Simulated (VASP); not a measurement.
A 71-atom supercell of GaN (wurtzite) holds Ge on the Ga site with a neighbouring N vacancy in charge state +1. Its energy is computed with the total moment held at 1 and at 3 μB, each at its own PBE-relaxed geometry, with no further relaxation under HSE06. Method: HSE06 screened hybrid, VASP's PBE PAW potentials (set 64) (plane waves; VASP). Run with PREC = Normal, LREAL = Auto, ISYM = 0, NELECT = 283.0, EDIFF = 1E-5, 400 eV cut-off, 1×1×1 Γ-centred mesh, Gaussian smearing of 0.050 eV, potentials Ga N Ge.

The cell is charged, with a uniform compensating background. The supercell is sampled at Γ alone, which is coarse: total energies, pressure and levels can be off, energies of defects by several tenths of an eV.

**Question.** Which spin state lies lower, and by how much?

**Answer.** The state with 1 μB lies lower, by 2.91 eV.

The cell is a supercell with a defect, built from GaN (wurtzite). The cell's shape and the atoms' positions come from PBE relaxations.
